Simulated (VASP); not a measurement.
# What goes wrong when AlFe is relaxed with a bad input

Some relaxations of AlFe get a fault in the input on purpose. Which of them show, and how? The starting structure is a measured crystal structure from the Crystallography Open Database. The first relaxation on each setting starts from this cell expanded by 3 % in volume.

Program: VASP 6.6.1. Level of theory: Kohn-Sham DFT with plane waves and PAW; PBEsol. Results are calculated unless marked as measured.

## 1. Set-up

The structure is cubic, space group Pm-3m (No. 221). The conventional cell has a = 2.910 Å, b = 2.910 Å, c = 2.910 Å, α = 90.00°, β = 90.00°, γ = 90.00°. Nearest to Fe lie 8 Al at 2.52 Å. Nearest to Al lie 8 Fe at 2.52 Å. Farther neighbours are not listed.

## 2. Reference relaxation

This run starts from the cell of an earlier relaxation, which isn't shown; the restart sets up the plane waves anew.

File INCAR:

```
SYSTEM = AlFe
PREC = Accurate
ENCUT = 450
EDIFF = 1E-06
NELM = 100
ISMEAR = 1
SIGMA = 0.15
LREAL = .FALSE.
ALGO = Normal
GGA = PS
NBANDS = 14
ISPIN = 2
MAGMOM = 3 0
LASPH = .TRUE.
LMAXMIX = 4
LORBIT = 11
LWAVE = .FALSE.
LCHARG = .FALSE.
KPAR = 4
IBRION = 2
NSW = 50
ISIF = 3
EDIFFG = -0.006
```

File POSCAR:

```
AlFe
1.0
    2.8458856008      0.0000000000      0.0000000000
    0.0000000000      2.8458856008      0.0000000000
    0.0000000000      0.0000000000      2.8458856008
Fe Al
1 1
Direct
    0.5000000000      0.5000000000      0.5000000000
    0.0000000000      0.0000000000      0.0000000000
```

File KPOINTS:

```
Automatic mesh
0
Gamma
16 16 16
0 0 0
```

Potentials, in the order of the species: Fe and Al (PBE family, release 64).

Run with:

```bash
> mpirun -np 4 vasp_std
```

The log of the run:

```text
[banner, memory and clock lines left out]
running    4 mpi-ranks, on    1 nodes
 distrk:  each k-point on    1 cores,    4 groups
 distr:  one band on    1 cores,    1 groups

 POSCAR found type information on POSCAR FeAl
 POSCAR found :  2 types and       2 ions
|                                                                             |
|               ----> ADVICE to this user running VASP <----                  |
|                                                                             |
|     You enforced a specific xc type in the INCAR file but a different       |
|     [... a line on the potential file left out ...]
|     I HOPE YOU KNOW WHAT YOU ARE DOING!                                     |
|                                                                             |

 LDA part: xc-table for (Slater+PW92), standard interpolation
 POSCAR, INCAR and KPOINTS ok, starting setup
 FFT: planning ... GRIDC
 FFT: planning ... GRID_SOFT
 FFT: planning ... GRID
 WAVECAR not read
 entering main loop
       N       E                     dE             d eps       ncg     rms          rms(c)
DAV:   1     0.271445787887E+02    0.27145E+02   -0.42435E+03  9512   0.721E+02
DAV:   2    -0.140352042946E+02   -0.41180E+02   -0.36928E+02  9870   0.142E+02
DAV:   3    -0.152960914973E+02   -0.12609E+01   -0.12416E+01 11796   0.283E+01
DAV:   4    -0.153135203181E+02   -0.17429E-01   -0.17422E-01 10892   0.298E+00
DAV:   5    -0.153140716183E+02   -0.55130E-03   -0.55129E-03 12064   0.589E-01    0.165E+01
DAV:   6    -0.171629196282E+02   -0.18488E+01   -0.48825E+01 10866   0.855E+01    0.172E+01
DAV:   7    -0.137968750932E+02    0.33660E+01   -0.27999E+01 11054   0.553E+01    0.291E+00
DAV:   8    -0.137506524936E+02    0.46223E-01   -0.19632E-01 11950   0.397E+00    0.160E+00
DAV:   9    -0.137342403467E+02    0.16412E-01   -0.32938E-02 12314   0.195E+00    0.869E-01
DAV:  10    -0.137317389730E+02    0.25014E-02   -0.12602E-03 11566   0.275E-01    0.234E-01
DAV:  11    -0.137316661442E+02    0.72829E-04   -0.20363E-04 12408   0.152E-01    0.124E-01
DAV:  12    -0.137316726785E+02   -0.65343E-05   -0.27832E-05 11412   0.488E-02    0.416E-02
DAV:  13    -0.137316562669E+02    0.16412E-04   -0.51904E-06 11280   0.256E-02    0.119E-02
DAV:  14    -0.137316557258E+02    0.54110E-06   -0.41090E-07  5838   0.526E-03
   1 F= -.13731656E+02 E0= -.13731935E+02  d E =-.137317E+02  mag=     0.6794
 curvature:   0.00 expect dE= 0.000E+00 dE for cont linesearch  0.000E+00
 trial: gam= 0.00000 g(F)=  0.000E+00 g(S)=  0.140E-05 ort = 0.000E+00 (trialstep = 0.100E+01)
 search vector abs. value=  0.140E-05
 reached required accuracy - stopping structural energy minimisation
```

The job ended after 8.6 s (4 MPI ranks of Intel Xeon 6975P-C (Granite Rapids), shared host; peak memory 0.69 GiB).

The logs omit lines about the potential files and the build; timing stands in the text.

Parts of OUTCAR (step 2):

```text
ion  position               nearest neighbor table
   1  0.500  0.500  0.500-   2 2.46   2 2.46   2 2.46   2 2.46   2 2.46   2 2.46   2 2.46   2 2.46

  LATTYP: Found a simple cubic cell.
 ALAT       =     2.8458856008

 Subroutine GETGRP returns: Found 48 space group operations
 (whereof 48 operations were pure point group operations)

The static configuration has the point symmetry O_h .

 Found    165 irreducible k-points:

   k-points           NKPTS =    165   k-points in BZ     NKDIM =    165   number of bands    NBANDS=     14

   dimension x,y,z NGX =    20 NGY =   20 NGZ =   20
   dimension x,y,z NGXF=    40 NGYF=   40 NGZF=   40

   ENCUT  =  450.0 eV  33.07 Ry    5.75 a.u.   4.92  4.92  4.92*2*pi/ulx,y,z

   NELECT =      11.0000    total number of electrons

 k-points in reciprocal lattice and weights: Automatic mesh
   0.00000000  0.00000000  0.00000000       0.000
   0.06250000  0.00000000  0.00000000       0.001
   0.12500000  0.00000000  0.00000000       0.001
   0.18750000  0.00000000  0.00000000       0.001
   0.25000000  0.00000000  0.00000000       0.001
   0.31250000  0.00000000  0.00000000       0.001
   0.37500000  0.00000000  0.00000000       0.001
   0.43750000  0.00000000  0.00000000       0.001
   0.50000000  0.00000000  0.00000000       0.001
[...]
0.50000000  0.50000000  0.43750000       0.001
   0.50000000  0.50000000  0.50000000       0.000

 average (electrostatic) potential at core
       1 -40.2247       2 -70.5958

 E-fermi :   8.2073

 spin component 1
 k-point     1 :       0.0000    0.0000    0.0000
  band No.  band energies     occupation
    ...
      2       5.5679      1.00000
      3       5.5679      1.00000
      4       7.8866      1.00500
      5       7.8866      1.00500
      6       7.8866      1.00500
      7      14.7399      0.00000
      8      14.7399      0.00000
      9      14.7399      0.00000
     10      17.6889      0.00000
     11      17.6889      0.00000
    ...

 k-point     2 :       0.0625    0.0000    0.0000
  band No.  band energies     occupation
    ...
      2       5.5637      1.00000
      3       5.5906      1.00000
      4       7.8404      1.00147
      5       7.8404      1.00147
      6       7.8915      1.00561
      7      14.0474      0.00000
      8      14.8486      0.00000
      9      14.8486      0.00000
     10      17.6684      0.00000
     11      18.3355      0.00000
    ...

 k-point     3 :       0.1250    0.0000    0.0000
  band No.  band energies     occupation
    ...
      2       5.5343      1.00000
      3       5.6560      1.00000
      4       7.7137      1.00002
      5       7.7137      1.00002
      6       7.9053      1.00766
      7      12.7763      0.00000
      8      15.1632      0.00000
      9      15.1632      0.00000
     10      17.6076      0.00000
     11      19.4523      0.00000
    ...

 k-point     4 :       0.1875    0.0000    0.0000
  band No.  band energies     occupation
    ...
      2       5.4275      1.00000
      3       5.7562      1.00000
      4       7.5362      1.00000
      5       7.5362      1.00000
      6       7.9260      1.01172
      7      11.5170      0.00000
      8      15.6559      0.00000
      9      15.6559      0.00000
     10      17.5102      0.00000
     11      20.4622      0.00000
    ...

 k-point     5 :       0.2500    0.0000    0.0000
  band No.  band energies     occupation
    ...
      2       5.1559      1.00000
      3       5.8785      1.00000
      4       7.3422      1.00000
      5       7.3423      1.00000
      6       7.9506      1.01806
      7      10.4747     -0.00000
      8      16.2946      0.00000
      9      16.2946      0.00000
     10      17.3847      0.00000
     11      21.2914      0.00000
    ...

 k-point     6 :       0.3125    0.0000    0.0000
  band No.  band energies     occupation
    ...
      2       4.6358      1.00000
      3       6.0057      1.00000
      4       7.1620      1.00000
      5       7.1620      1.00000
      6       7.9753      1.02554
      7       9.7582     -0.00000
      8      17.0511      0.00000
      9      17.0511      0.00000
     10      17.2463      0.00000
     11      22.0127      0.00000
    ...

  Total       -0.0043915     -0.0043915     -0.0043915     -0.0000000      0.0000000     -0.0000000
  in kB       -0.3052640     -0.3052640     -0.3052640     -0.0000000      0.0000000     -0.0000000
  external PRESSURE =      -0.3052640 kB  Pullay stress =       0.0000000 kB

  energy-cutoff  :      450.00
  volume of cell :       23.05
      direct lattice vectors                 reciprocal lattice vectors
     2.845885601  0.000000000  0.000000000     0.351384469  0.000000000  0.000000000
     0.000000000  2.845885601  0.000000000     0.000000000  0.351384469  0.000000000
     0.000000000  0.000000000  2.845885601     0.000000000  0.000000000  0.351384469

 POSITION                                       TOTAL-FORCE (eV/Angst)
 -----------------------------------------------------------------------------------
      1.42294      1.42294      1.42294         0.000000      0.000000      0.000000
      0.00000      0.00000      0.00000         0.000000      0.000000      0.000000
 -----------------------------------------------------------------------------------
    total drift:                               -0.000000      0.000000     -0.000000

  FREE ENERGIE OF THE ION-ELECTRON SYSTEM (eV)
  ---------------------------------------------------
  free  energy   TOTEN  =       -13.7316557258 eV

  energy  without entropy=      -13.7324939160  energy(sigma->0) =      -13.73193512

 reached required accuracy - stopping structural energy minimisation

 total charge
# of ion       s       p       d       tot
------------------------------------------
    1        0.446   0.527   6.520   7.493
    2        0.403   0.450   0.000   0.853
--------------------------------------------------
tot          0.849   0.977   6.520   8.346

 magnetization (x)
# of ion       s       p       d       tot
------------------------------------------
    1       -0.000   0.008   0.703   0.711
    2       -0.007  -0.015   0.000  -0.022
--------------------------------------------------
tot         -0.007  -0.007   0.703   0.689

[... 6 further parts left out ...]
```

CONTCAR:

```
AlFe
   1.00000000000000
     2.8458856008000000    0.0000000000000000    0.0000000000000000
     0.0000000000000000    2.8458856008000000    0.0000000000000000
     0.0000000000000000    0.0000000000000000    2.8458856008000000
  Fe              Al
     1     1
Direct
     0.5000000000000000    0.5000000000000000    0.5000000000000000
     0.0000000000000000    0.0000000000000000    0.0000000000000000
```

The cell holds one magnetic atom, so no antiferromagnetic order fits into it. The PAW data sets were made with PBE, which is usual practice but a small mismatch for other functionals. The run keeps the 48 symmetry operations of its start, so it cannot find a distortion of lower symmetry.

The reference relaxation ends at 11.525 Å³ an atom.

## 3. Relaxation with an ionic step far too long

A slip made on purpose: an ionic step far too long. Against step 2 the input has IBRION = 1 and POTIM = 2 (also changed: NELM and NSW).

Edit INCAR of step 2 so:

```diff
@@ -4,3 +4,3 @@
 EDIFF = 1E-06
-NELM = 100
+NELM = 60
 ISMEAR = 1
@@ -19,5 +19,6 @@
 KPAR = 4
-IBRION = 2
-NSW = 50
+IBRION = 1
+NSW = 30
 ISIF = 3
 EDIFFG = -0.006
+POTIM = 2
```

File POSCAR:

```
AlFe
1.0
    2.9388137551      0.0000000000      0.0000000000
    0.0000000000      2.9388137551      0.0000000000
    0.0000000000      0.0000000000      2.9388137551
Fe Al
1 1
Direct
    0.5000000000      0.5000000000      0.5000000000
    0.0000000000      0.0000000000      0.0000000000
```

KPOINTS is that of step 2.

Run with:

```bash
> mpirun -np 4 vasp_std
```

The log of the run:

```text
[banner, memory and clock lines left out]
running    4 mpi-ranks, on    1 nodes
[...]
[... a notice as in an earlier step ...]

 LDA part: xc-table for (Slater+PW92), standard interpolation
 POSCAR, INCAR and KPOINTS ok, starting setup
[...]
entering main loop
       N       E                     dE             d eps       ncg     rms          rms(c)
DAV:   1     0.260403123598E+02    0.26040E+02   -0.42089E+03  9444   0.703E+02
DAV:   2    -0.140551997731E+02   -0.40096E+02   -0.35991E+02  9828   0.139E+02
DAV:   3    -0.152539077135E+02   -0.11987E+01   -0.11837E+01 12094   0.272E+01
DAV:   4    -0.152712430396E+02   -0.17335E-01   -0.17328E-01 10676   0.294E+00
[...]
DAV:  13    -0.136135903911E+02    0.37786E-05   -0.84921E-06  9384   0.250E-02    0.160E-02
DAV:  14    -0.136135915649E+02   -0.11738E-05   -0.24377E-06  7702   0.169E-02    0.555E-03
DAV:  15    -0.136135917533E+02   -0.18837E-06   -0.67404E-07  5406   0.761E-03
   1 F= -.13613592E+02 E0= -.13613541E+02  d E =-.136136E+02  mag=     0.7371
[... from here on, the cycles between the ionic steps are left out ...]
   2 F= -.31735226E+01 E0= -.31732736E+01  d E =0.104401E+02  mag=    -0.0001
   3 F= -.13668467E+02 E0= -.13668279E+02  d E =-.104949E+02  mag=    -0.0001
   4 F= -.13696072E+02 E0= -.13695913E+02  d E =-.276047E-01  mag=    -0.0010
   5 F= -.13703408E+02 E0= -.13703270E+02  d E =-.733587E-02  mag=    -0.0000
 BRION: g(F)=  0.151E-61 g(S)=  0.198E-04 retain N=  1 mean eig= 0.13
 eig:   0.127
 reached required accuracy - stopping structural energy minimisation
```

The job ended after 38 s (4 MPI ranks; peak memory 0.74 GiB).

OUTCAR, selected parts (step 3):

```text
  Total        0.0082721      0.0082721      0.0082721     -0.0000000      0.0000000      0.0000000
  in kB        0.5782445      0.5782445      0.5782445     -0.0000000      0.0000000      0.0000000
  external PRESSURE =       0.5782445 kB  Pullay stress =       0.0000000 kB

 POSITION                                       TOTAL-FORCE (eV/Angst)
 -----------------------------------------------------------------------------------
      1.42028      1.42028      1.42028         0.000000      0.000000     -0.000000
     -0.00000     -0.00000     -0.00000        -0.000000     -0.000000      0.000000
 -----------------------------------------------------------------------------------
    total drift:                               -0.000000      0.000000     -0.000000

  FREE ENERGIE OF THE ION-ELECTRON SYSTEM (eV)
  ---------------------------------------------------
  free  energy   TOTEN  =       -13.7034078160 eV

  energy  without entropy=      -13.7029955658  energy(sigma->0) =      -13.70327040

 magnetization (x)
# of ion       s       p       d       tot
------------------------------------------
    1       -0.000   0.000   0.000   0.000
    2        0.000  -0.000   0.000   0.000
--------------------------------------------------
tot          0.000  -0.000   0.000   0.000

[... 2 parts as in an earlier step ...]

[... 2 further parts left out ...]
[key lines of the parts left out:]
E-fermi :   8.1456
```

With an ionic step far too long the cell ends at 11.460 Å³ an atom, -0.56 % from the reference, with the moments of the reference lost.

## 4. Relaxation with a k mesh far too coarse

A slip made on purpose: a k mesh far too coarse. Against step 2 the input has a 2×2×2 mesh (also changed: NELM, NCORE and KPAR).

Edit INCAR of step 3 so:

```diff
@@ -18,7 +18,6 @@
 LCHARG = .FALSE.
-KPAR = 4
-IBRION = 1
-NSW = 30
+NCORE = 4
+IBRION = 2
+NSW = 50
 ISIF = 3
 EDIFFG = -0.006
-POTIM = 2
```

POSCAR is that of step 3.

File KPOINTS:

```
Automatic mesh
0
Gamma
2 2 2
0 0 0
```

Run with:

```bash
> mpirun -np 4 vasp_std
```

The log of the run:

```text
[banner, memory and clock lines left out]
running    4 mpi-ranks, on    1 nodes
[...]
[... a notice as in an earlier step ...]

 LDA part: xc-table for (Slater+PW92), standard interpolation
 POSCAR, INCAR and KPOINTS ok, starting setup
[...]
entering main loop
       N       E                     dE             d eps       ncg     rms          rms(c)
DAV:   1     0.209530732185E+02    0.20953E+02   -0.42792E+03   248   0.701E+02
DAV:   2    -0.139206039147E+02   -0.34874E+02   -0.30313E+02   236   0.130E+02
DAV:   3    -0.152412177207E+02   -0.13206E+01   -0.12939E+01   284   0.267E+01
DAV:   4    -0.152578543890E+02   -0.16637E-01   -0.16628E-01   290   0.284E+00
[...]
DAV:  11    -0.137454144903E+02   -0.27276E-04   -0.40034E-05   272   0.557E-02    0.817E-02
DAV:  12    -0.137454124254E+02    0.20650E-05   -0.50904E-06   262   0.270E-02    0.156E-02
DAV:  13    -0.137454131124E+02   -0.68702E-06   -0.13490E-06   166   0.123E-02
   1 F= -.13745413E+02 E0= -.13742459E+02  d E =-.137454E+02  mag=     2.2504
[...]
DAV:   4    -0.137457775829E+02    0.28802E-03   -0.23069E-04   264   0.131E-01    0.115E-01
DAV:   5    -0.137455080158E+02    0.26957E-03   -0.21626E-04   230   0.118E-01    0.203E-02
DAV:   6    -0.137455086531E+02   -0.63729E-06   -0.33484E-06   230   0.137E-02
   2 F= -.13745509E+02 E0= -.13742589E+02  d E =-.955407E-04  mag=     2.2511
 trial-energy change:   -0.000096  1 .order   -0.000042   -0.003391    0.003308
 step:   0.5183(harm=  0.5062)  dis= 0.00000  next Energy=   -13.746299 (dE=-0.886E-03)
[...]
N       E                     dE             d eps       ncg     rms          rms(c)
DAV:   1    -0.137514596171E+02   -0.59516E-02   -0.75671E-02   236   0.401E+00    0.613E-01
DAV:   2    -0.137482319037E+02    0.32277E-02   -0.37464E-02   248   0.279E+00    0.569E-01
DAV:   3    -0.137464373776E+02    0.17945E-02   -0.53686E-03   242   0.110E+00    0.163E-01
DAV:   4    -0.137463665410E+02    0.70837E-04   -0.51145E-05   270   0.650E-02    0.577E-02
DAV:   5    -0.137462998801E+02    0.66661E-04   -0.50794E-05   242   0.563E-02    0.900E-03
DAV:   6    -0.137463000935E+02   -0.21346E-06   -0.68036E-07   162   0.652E-03
   3 F= -.13746300E+02 E0= -.13743355E+02  d E =-.886981E-03  mag=     2.2505
[...]
reached required accuracy - stopping structural energy minimisation
```

It took 4 s on 4 MPI ranks; peak memory 0.39 GiB.

OUTCAR, selected parts (step 4):

```text
  Total        0.0012728      0.0012728      0.0012728     -0.0000000     -0.0000000      0.0000000
  in kB        0.0809969      0.0809969      0.0809969     -0.0000000     -0.0000000      0.0000000
  external PRESSURE =       0.0809969 kB  Pullay stress =       0.0000000 kB

 POSITION                                       TOTAL-FORCE (eV/Angst)
 -----------------------------------------------------------------------------------
      1.46543      1.46543      1.46543         0.000000      0.000000      0.000000
      0.00000      0.00000      0.00000        -0.000000     -0.000000      0.000000
 -----------------------------------------------------------------------------------
    total drift:                               -0.000000      0.000000     -0.000000

  FREE ENERGIE OF THE ION-ELECTRON SYSTEM (eV)
  ---------------------------------------------------
  free  energy   TOTEN  =       -13.7463000935 eV

  energy  without entropy=      -13.7374642964  energy(sigma->0) =      -13.74335483

 magnetization (x)
# of ion       s       p       d       tot
------------------------------------------
    1       -0.004   0.013   2.343   2.351
    2       -0.022  -0.023   0.000  -0.045
--------------------------------------------------
tot         -0.026  -0.011   2.343   2.306

[... 1 part as in an earlier step ...]

[... 3 further parts left out ...]
[key lines of the parts left out:]
E-fermi :   7.4207
```

With a k mesh far too coarse the cell ends at 12.588 Å³ an atom, +9.23 % from the reference.

(Continued in part 2 of 2.)

[Lines on the potential files, build, host, timing and source positions are cut from VASP's logs without a mark.]

[Logs are printed without paths, hosts, clocks, repeated set-up lines and the standing remarks that a program may print on its own settings, such as how far it seeks lower states.]

[Hosts, paths, dates, database ids (printed as entryN), source tags and the programs' standing remarks are cut or masked in the printed files.]
